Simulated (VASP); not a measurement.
Input of a VASP 6.6.1 run:

The input INCAR:

```
SYSTEM = H15NO6
  PREC = Accurate
  ENCUT = 520
  EDIFF = 1E-5
  ISMEAR = -1
  SIGMA = 0.02
  LREAL = Auto
  LASPH = .True.
  NELM = 80
  ALGO = Normal
  ISIF = 2
  LWAVE = .False.
  LCHARG = .False.
  GGA = PE
  IVDW = 12
  NBANDS = 45
  IBRION = 0
  NSW = 40
  POTIM = 0.5
  TEBEG = 700.0
  TEEND = 700.0
  ISYM = 0
  NELMIN = 4
  RANDOM_SEED = 329638 0 0
  MDALGO = 3
  LANGEVIN_GAMMA = 20 20 20
```

The input KPOINTS:

```
Automatic mesh
0
Gamma
  1 1 1
  0 0 0
```

Contents of POSCAR:

```
H15NO6
1.0
    5.8196320000      0.0000000000      0.0000000000
    0.0000000000      5.8196320000      0.0000000000
    0.0000000000      0.0000000000      5.8196320000
O H N
6 15 1
Direct
    0.8815984900      0.4762965500     -0.0353997700
    0.3434562600      0.0818283500      0.3803357300
    0.5594055500      0.4963580000      0.2911694800
    0.0572209300      0.1045886500      0.7555223300
    0.6645492300      0.8476358000      0.6142429200
    0.3268582200      0.7383660300     -0.0461848500
    0.7774390700      0.4666074200      0.0990280600
    1.0097543300      0.5734607900      0.0128728100
    0.4186154300      0.2324912000      0.3529076700
    0.2377035300      0.1082466900      0.5132998200
    0.4673221100      0.5900967900      0.1819846300
    0.6044518500      0.6054119000      0.4155163600
   -0.0032292300      0.2420638900      0.8368980400
   -0.0824128900      0.0195710200      0.7094734300
    0.5826563400      0.8029543300      0.7563732700
    0.5479012700      0.9433009800      0.5283177500
    0.2618428500      0.8926815100     -0.0273276000
    0.2620113800      0.6867325900     -0.1998494900
    0.1462274400      0.4583813100      0.4878450200
   -0.0460053800      0.6337074300      0.5956539300
    0.1497137700      0.7321580500      0.4181884800
    0.1229625500      0.6201182100      0.5506160100
```

Potentials or basis: VASP PAW PBE potentials, release 64 (O, H, N).

The run is started by

```sh
$ cat potpaw_PBE.64/O/POTCAR potpaw_PBE.64/H/POTCAR potpaw_PBE.64/N/POTCAR > POTCAR
$ mpirun -np 1 vasp_gam > vasp.out
```

Q: Predict the dispersion energy per atom.

A: -0.039 eV.

The path:
```tsv
step	potential energy change (eV)	largest force (eV/Å)	pressure (GPa)	volume (Å³)	temperature (K)
1	0.0000	0.4278	0.31	197.10	706
2	0.0454	1.0330	0.00	197.10	695
3	0.1531	1.7360	-0.37	197.10	642
4	0.3012	2.4465	-0.68	197.10	586
5	0.4356	2.8149	-0.96	197.10	536
6	0.5277	2.9604	-1.23	197.10	502
7	0.5878	2.9246	-1.44	197.10	480
8	0.6087	2.7085	-1.70	197.10	477
9	0.6103	2.4323	-2.05	197.10	496
10	0.6137	2.2339	-2.27	197.10	514
11	0.6258	2.0296	-2.35	197.10	548
12	0.6589	2.1965	-2.24	197.10	566
13	0.6959	2.8844	-1.82	197.10	550
14	0.7347	3.1868	-1.19	197.10	529
15	0.7754	2.8046	-0.61	197.10	529
16	0.8286	2.8390	0.04	197.10	519
17	0.9052	3.7741	0.69	197.10	492
18	0.9764	4.2342	1.27	197.10	470
19	1.0049	3.9082	1.67	197.10	479
20	1.0113	3.2643	1.89	197.10	512
21	1.0181	3.3503	1.98	197.10	527
22	1.0387	3.4659	1.92	197.10	519
23	1.0793	3.2580	1.70	197.10	516
24	1.1252	2.8648	1.48	197.10	519
25	1.1608	3.0648	1.13	197.10	515
26	1.2144	3.5298	0.76	197.10	503
27	1.2713	3.4668	0.30	197.10	496
28	1.3361	3.1924	-0.25	197.10	475
29	1.3977	3.1165	-0.69	197.10	464
30	1.4461	3.7415	-1.12	197.10	484
31	1.4583	3.9753	-1.49	197.10	467
32	1.4532	3.9363	-1.65	197.10	451
33	1.4421	3.4348	-1.56	197.10	480
34	1.4646	2.8344	-1.26	197.10	501
35	1.5262	3.3459	-0.67	197.10	506
36	1.6217	3.9323	0.05	197.10	504
37	1.7246	4.2514	0.76	197.10	473
38	1.7971	3.9400	1.40	197.10	435
39	1.8334	3.6539	1.93	197.10	420
40	1.8124	3.5565	2.34	197.10	419
```

Caveat: the k points lie up to 1.08 Å⁻¹ apart.

Time and hardware: the PBE+D3(BJ) dynamics run behind this (22 atoms in its input) needed 12 min (wall time) on one MPI rank of AMD EPYC 7R13 (Zen 3). The host was shared, so the time is rough.
